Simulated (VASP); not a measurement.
Calculation: HSE06 screened hybrid, VASP's PBE PAW potentials (set 64) (plane waves; VASP).

VASP ran on this input.

### INCAR
```
SYSTEM = H2
PREC = Normal
ENCUT = 450
EDIFF = 1E-5
NELM = 50
ALGO = Normal
LREAL = Auto
LASPH = .TRUE.
ISMEAR = 0
SIGMA = 0.05
GGA = PE
LWAVE = .FALSE.
LCHARG = .FALSE.
NELMIN = 4
SYMPREC = 1E-4
HFSCREEN = 0.2
AEXX = 0.25
LHFCALC = .TRUE.
PRECFOCK = Fast
ISYM = 3
ISIF = 0
LVHAR = .TRUE.
```

KPOINTS:
```
Automatic mesh
0
Gamma
1 1 1
0 0 0
```

POSCAR:
```
H2
1
   12.0000000000     0.0000000000     0.0000000000
    0.0000000000    12.5000000000     0.0000000000
    0.0000000000     0.0000000000    13.0000000000
H
2
Direct
  0.5000000000   0.5000000000   0.5288579568
  0.5000000000   0.5000000000   0.4711420432
```

POTCAR, in this order: H (PBE.64 set). Program: vasp_gam. Read from the step before: WAVECAR.

The resulting files:

File OSZICAR:
```
       N       E                     dE             d eps       ncg     rms          rms(c)
DAV:   1    -0.782815603479E+01   -0.78282E+01   -0.29037E-02    10   0.135E+00    0.848E-02
DAV:   2    -0.782831895896E+01   -0.16292E-03   -0.16610E-04    15   0.112E-01    0.589E-02
DAV:   3    -0.782828833005E+01    0.30629E-04   -0.12838E-05    15   0.205E-02    0.366E-02
DAV:   4    -0.782827770096E+01    0.10629E-04   -0.89096E-06    10   0.163E-02    0.227E-02
DAV:   5    -0.782827545233E+01    0.22486E-05   -0.32762E-06    10   0.103E-02
   1 F= -.78282755E+01 E0= -.78282755E+01  d E =-.167740E-11
```

### OUTCAR
```
------------------------ aborting loop because EDIFF is reached ----------------------------------------
  volume of cell :     1950.00
      direct lattice vectors                 reciprocal lattice vectors
    12.000000000  0.000000000  0.000000000     0.083333333  0.000000000  0.000000000
     0.000000000 12.500000000  0.000000000     0.000000000  0.080000000  0.000000000
     0.000000000  0.000000000 13.000000000     0.000000000  0.000000000  0.076923077
 POSITION                                       TOTAL-FORCE (eV/Angst)
 -----------------------------------------------------------------------------------
      6.00000      6.25000      6.87515         0.000000      0.000000     -0.211560
      6.00000      6.25000      6.12485         0.000000      0.000000      0.211560
 -----------------------------------------------------------------------------------
    total drift:                                0.000000      0.000000     -0.000000
  FREE ENERGIE OF THE ION-ELECTRON SYSTEM (eV)
  ---------------------------------------------------
  free  energy   TOTEN  =        -7.8282754523 eV

  energy  without entropy=       -7.8282754523  energy(sigma->0) =       -7.82827545

  exchange ACFDT corr.  =         0.00000000  see jH, gK, PRB 81, 115126
```
(Selected blocks of OUTCAR.)

The cell is a molecule in a box. The H–H distance comes from a PBE relaxation; the box is a fixed choice.
